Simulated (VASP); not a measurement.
Input for VASP

### KPOINTS
```
Automatic mesh
0
Gamma
6 6 6
0 0 0
```

**INCAR**
```
SYSTEM = MnO
PREC = Accurate
ENCUT = 520
EDIFF = 1E-6
NELM = 100
ALGO = Normal
LREAL = .FALSE.
LASPH = .TRUE.
ISMEAR = 0
SIGMA = 0.05
GGA = PE
LMAXMIX = 4
ISPIN = 2
MAGMOM = 5.0 -5.0 0.0 0.0
LORBIT = 10
LWAVE = .FALSE.
LCHARG = .FALSE.
ISIF = 2
NBANDS = 18
```

POSCAR:
```
MnO
1
    4.5288000000     2.2644000000     2.2644000000
    2.2644000000     4.5288000000     2.2644000000
    2.2644000000     2.2644000000     4.5288000000
Mn O
2 2
Direct
  0.0000000000   0.0000000000   0.0000000000
  0.5000000000   0.5000000000   0.5000000000
  0.2500000000   0.2500000000   0.2500000000
  0.7500000000   0.7500000000   0.7500000000
```

POTCAR, in this order: Mn_pv O (PBE.64 set). Program: vasp_std.

Output

File standard output:
```
 POSCAR found type information on POSCAR MnO
 POSCAR found :  2 types and       4 ions
 Reading from existing POTCAR
 Reading from existing POTCAR
 LDA part: xc-table for (Slater+PW92), standard interpolation

 -----------------------------------------------------------------------------
|                                                                             |
|     EEEEEEE  RRRRRR   RRRRRR   OOOOOOO  RRRRRR      ###     ###     ###     |
|     E        R     R  R     R  O     O  R     R     ###     ###     ###     |
|     E        R     R  R     R  O     O  R     R     ###     ###     ###     |
|     EEEEE    RRRRRR   RRRRRR   O     O  RRRRRR       #       #       #      |
|     E        R   R    R   R    O     O  R   R                               |
|     E        R    R   R    R   O     O  R    R      ###     ###     ###     |
|     EEEEEEE  R     R  R     R  OOOOOOO  R     R     ###     ###     ###     |
|                                                                             |
|     The number of bands is not sufficient to hold all electrons. I am       |
|     sorry, but this calculation does not make sense. If you want to         |
|     calculate only selected states, you need to set either EFERMI or        |
|     EREF. EREF specifies around which energy states are supposed to be      |
|     calculated.                                                             |
|     I found NBANDS = 18, NELECT = 38.                                       |
|                                                                             |
|       ---->  I REFUSE TO CONTINUE WITH THIS SICK JOB ... BYE!!! <----       |
|                                                                             |
 -----------------------------------------------------------------------------
```

Q: From input and log, find the fault in this run and mend it.

A: The cause: NBANDS is too small to hold all electrons. VASP stops with an error: The number of bands is not sufficient to hold all electrons. I am sorry, but this calculation does not make sense. If you want to calculate only selected states, you need to set either EFERMI or EREF. EREF specifies around which energy states are supposed to be calculated. I found NBANDS = 18, NELECT = 38. ----> I REFUSE TO CONTINUE WITH THIS SICK JOB ... BYE!!! <---- To mend it, remove NBANDS.

The mended run (PBE GGA, plane waves, VASP's PBE PAW potentials (set 64)) converges, and its OSZICAR ends with
```
   1 F= -.33043738E+02 E0= -.33043738E+02  d E =-.473938E-26  mag=     0.0000
```

The compound is MnO in the rock salt, AFM-II order structure. The cell was not relaxed at this level.
